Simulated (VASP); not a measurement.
Computed with optB88-vdW, VASP's PBE PAW potentials (set 64) (plane waves; VASP 6.6.1).

A VASP calculation is set up with these files.

### INCAR
```
! general
SYSTEM   = CdI2
PREC     = Accurate
ENCUT    = 520   ! plane-wave cut-off (eV)
LREAL    = .False.
LASPH    = .True.

! electronic loop
EDIFF    = 1E-7   ! SCF stop (eV)
NELM     = 100   ! most electronic steps
ALGO     = Normal   ! blocked Davidson
LMAXMIX  = 4

! smearing
ISMEAR   = 0   ! Gaussian
SIGMA    = 0.05   ! width (eV)

! functional
GGA      = BO
LUSE_VDW = .True.
AGGAC    = 0.0
PARAM1   = 0.1833333333
PARAM2   = 0.22

! ions
IBRION   = 2   ! conjugate gradients
NSW      = 30
ISIF     = 4   ! ions and shape, fixed volume
EDIFFG   = -0.01   ! ionic stop

! output
LWAVE    = .False.
LCHARG   = .False.
```

POSCAR:
```
CdI2
1.0
  2.1685491090  -3.7560375375   0.0000000000
  2.1685491090   3.7560375375   0.0000000000
  0.0000000000   0.0000000000   6.9900722303
Cd I
1 2
Direct
  0.0000000000   0.0000000000   0.0000000000
  0.3333330000   0.6666670000   0.2511632540
  0.6666670000   0.3333330000   0.7488367460
```

KPOINTS:
```
Automatic mesh
0
Gamma
6 6 4
0 0 0
```

POTCAR, in this order: Cd I (PBE.64 set). Program: vasp_std.

Output

File OUTCAR:
```
 ion  position               nearest neighbor table
   1  0.000  0.000  0.000-   2 3.06   3 3.06   3 3.06   2 3.06   3 3.06   2 3.06
   2  0.333  0.667  0.251-   1 3.06   1 3.06   1 3.06
   3  0.667  0.333  0.749-   1 3.06   1 3.06   1 3.06
  LATTYP: Found a hexagonal cell.
 ALAT       =     4.3370984795
 C/A-ratio  =     1.6116932238
 Subroutine PRICEL returns:
 Original cell was already a primitive cell.
 Subroutine GETGRP returns: Found 12 space group operations
The static configuration has the point symmetry D_3d.
The dynamic configuration has the point symmetry D_3d.
 Subroutine INISYM returns: Found 12 space group operations
 Subroutine IBZKPT returns following result:
 Found     24 irreducible k-points:

 Following reciprocal coordinates:
            Coordinates               Weight
  0.000000  0.000000  0.000000      1.000000
  0.166667  0.000000  0.000000      6.000000
  0.333333  0.000000  0.000000      6.000000
  0.500000  0.000000  0.000000      3.000000
  0.166667  0.166667  0.000000      6.000000
  0.333333  0.166667  0.000000     12.000000
  0.333333  0.333333  0.000000      2.000000
...
```

### OSZICAR
```
       N       E                     dE             d eps       ncg     rms          rms(c)
DAV:   1     0.168915640425E+03    0.16892E+03   -0.11273E+04   816   0.129E+03
DAV:   2     0.108735496725E+02   -0.15804E+03   -0.15558E+03   987   0.275E+02
DAV:   3     0.136763957847E+01   -0.95059E+01   -0.94884E+01   947   0.681E+01
DAV:   4     0.121528232461E+01   -0.15236E+00   -0.15234E+00  1240   0.815E+00
DAV:   5     0.121385286553E+01   -0.14295E-02   -0.14295E-02  1067   0.645E-01    0.550E+00
DAV:   6     0.157705799330E+01    0.36321E+00   -0.81035E-01   861   0.853E+00    0.474E+00
DAV:   7     0.160375419765E+01    0.26696E-01   -0.21531E-01   928   0.289E+00    0.211E+00
DAV:   8     0.160327572632E+01   -0.47847E-03   -0.22943E-02   915   0.175E+00    0.345E-01
DAV:   9     0.160323736667E+01   -0.38360E-04   -0.32971E-03  1008   0.602E-01    0.876E-02
DAV:  10     0.160319894099E+01   -0.38426E-04   -0.36148E-04   900   0.208E-01    0.392E-02
DAV:  11     0.160317479731E+01   -0.24144E-04   -0.46058E-05   933   0.584E-02    0.160E-02
DAV:  12     0.160317497982E+01    0.18250E-06   -0.25382E-06  1098   0.113E-02    0.105E-02
DAV:  13     0.160317532665E+01    0.34683E-06   -0.15259E-06   920   0.885E-03    0.127E-03
DAV:  14     0.160317537204E+01    0.45398E-07   -0.12625E-07   686   0.306E-03
   1 F= 0.16031754E+01 E0= 0.16031754E+01  d E =0.160318E+01
       N       E                     dE             d eps       ncg     rms          rms(c)
DAV:   1     0.160208261129E+01   -0.10927E-02   -0.55657E-02   817   0.106E+00    0.999E-02
DAV:   2     0.160188006375E+01   -0.20255E-03   -0.22751E-03   976   0.246E-01    0.378E-02
DAV:   3     0.160188378010E+01    0.37164E-05   -0.22008E-05   984   0.312E-02    0.277E-02
DAV:   4     0.160188489259E+01    0.11125E-05   -0.66669E-06  1000   0.148E-02    0.932E-03
DAV:   5     0.160188443924E+01   -0.45335E-06   -0.11105E-06   888   0.589E-03    0.391E-03
DAV:   6     0.160188442967E+01   -0.95692E-08   -0.38926E-08   458   0.162E-03
   2 F= 0.16018844E+01 E0= 0.16018844E+01  d E =-.129094E-02
       N       E                     dE             d eps       ncg     rms          rms(c)
DAV:   1     0.160150635740E+01   -0.37808E-03   -0.38040E-01   817   0.277E+00    0.263E-01
DAV:   2     0.160012615182E+01   -0.13802E-02   -0.15528E-02   977   0.644E-01    0.981E-02
DAV:   3     0.160015298838E+01    0.26837E-04   -0.14944E-04   991   0.813E-02    0.716E-02
DAV:   4     0.160016365732E+01    0.10669E-04   -0.46212E-05   983   0.389E-02    0.235E-02
DAV:   5     0.160016243507E+01   -0.12222E-05   -0.74599E-06   879   0.153E-02    0.102E-02
DAV:   6     0.160016243453E+01   -0.54365E-09   -0.27598E-07   820   0.417E-03
   3 F= 0.16001624E+01 E0= 0.16001624E+01  d E =-.301294E-02
       N       E                     dE             d eps       ncg     rms          rms(c)
DAV:   1     0.160016953474E+01    0.70997E-05   -0.16956E-02   821   0.586E-01    0.539E-02
DAV:   2     0.160010645723E+01   -0.63078E-04   -0.70411E-04   979   0.137E-01    0.220E-02
DAV:   3     0.160010749066E+01    0.10334E-05   -0.67517E-06   990   0.173E-02    0.162E-02
DAV:   4     0.160010767036E+01    0.17970E-06   -0.21885E-06   976   0.844E-03    0.530E-03
DAV:   5     0.160010741136E+01   -0.25900E-06   -0.37166E-07   859   0.336E-03    0.228E-03
DAV:   6     0.160010740545E+01   -0.59169E-08   -0.12518E-08   453   0.918E-04
   4 F= 0.16001074E+01 E0= 0.16001074E+01  d E =-.306797E-02
       N       E                     dE             d eps       ncg     rms          rms(c)
DAV:   1     0.159877095273E+01   -0.13365E-02   -0.78111E-02   816   0.196E+00    0.197E-01
DAV:   2     0.159942903222E+01    0.65808E-03   -0.15501E-03   858   0.326E-01    0.101E-01
DAV:   3     0.159972925373E+01    0.30022E-03   -0.32958E-04   920   0.143E-01    0.480E-02
DAV:   4     0.159977294762E+01    0.43694E-04   -0.10351E-04   974   0.796E-02    0.135E-02
DAV:   5     0.159977252154E+01   -0.42608E-06   -0.69026E-06   915   0.233E-02    0.684E-03
DAV:   6     0.159977239141E+01   -0.13013E-06   -0.36076E-07   921   0.414E-03    0.242E-03
DAV:   7     0.159977235663E+01   -0.34786E-07   -0.64849E-08   629   0.223E-03
   5 F= 0.15997724E+01 E0= 0.15997724E+01  d E =-.335049E-03
       N       E                     dE             d eps       ncg     rms          rms(c)
DAV:   1     0.159566957684E+01   -0.41028E-02   -0.29881E-01   816   0.384E+00    0.388E-01
DAV:   2     0.159819826843E+01    0.25287E-02   -0.59182E-03   858   0.626E-01    0.198E-01
DAV:   3     0.159934732463E+01    0.11491E-02   -0.12462E-03   929   0.271E-01    0.941E-02
DAV:   4     0.159952037822E+01    0.17305E-03   -0.39401E-04   966   0.157E-01    0.261E-02
DAV:   5     0.159951856514E+01   -0.18131E-05   -0.28464E-05   915   0.471E-02    0.134E-02
DAV:   6     0.159951801231E+01   -0.55283E-06   -0.13470E-06   937   0.786E-03    0.497E-03
DAV:   7     0.159951784317E+01   -0.16914E-06   -0.27582E-07   883   0.444E-03    0.124E-03
DAV:   8     0.159951782841E+01   -0.14756E-07   -0.38242E-08   443   0.135E-03
   6 F= 0.15995178E+01 E0= 0.15995178E+01  d E =-.589577E-03
```

File OUTCAR:
```
------------------------ aborting loop because EDIFF is reached ----------------------------------------
  FORCE on cell =-STRESS in cart. coord.  units (eV):
  Direction    XX          YY          ZZ          XY          YZ          ZX
  --------------------------------------------------------------------------------------
  Total       -0.3502001     -0.3502001     -0.3516257     -0.0000000     -0.0000000      0.0000000
  in kB       -4.9273793     -4.9273799     -4.9474383     -0.0000000     -0.0000000      0.0000000
  external PRESSURE =      -4.9340658 kB  Pullay stress =       0.0000000 kB
  volume of cell :      113.87
      direct lattice vectors                 reciprocal lattice vectors
     2.160964151 -3.742899953  0.000000000     0.231378202 -0.133586258 -0.000000000
     2.160964151  3.742899953  0.000000000     0.231378202  0.133586258 -0.000000000
     0.000000000 -0.000000000  7.039228581    -0.000000000 -0.000000000  0.142061021
  FREE ENERGIE OF THE ION-ELECTRON SYSTEM (eV)
  ---------------------------------------------------
  free  energy   TOTEN  =         1.5995178284 eV

  energy  without entropy=        1.5995178284  energy(sigma->0) =        1.59951783

 reached required accuracy - stopping structural energy minimisation
```
(Selected blocks of OUTCAR.)

**CONTCAR**
```
CdI2
   1.00000000000000
     2.1609641510370858   -3.7428999532075791    0.0000000000000000
     2.1609641510370858    3.7428999532075791    0.0000000000000000
     0.0000000000000000   -0.0000000000000000    7.0392285809018968
  Cd              I
     1     2
Direct
     0.0000000000000000    0.0000000000000000    0.0000000000000000
     0.3333330000000032    0.6666669999999968    0.2468658884011170
     0.6666669999999968    0.3333330000000032    0.7531341115988830
```

The compound is CdI2 in the 1T layered structure. This cell is one point of a volume scan, at 1.03 of the reference volume. Symmetry was kept, so distortions that lower it aren't found.
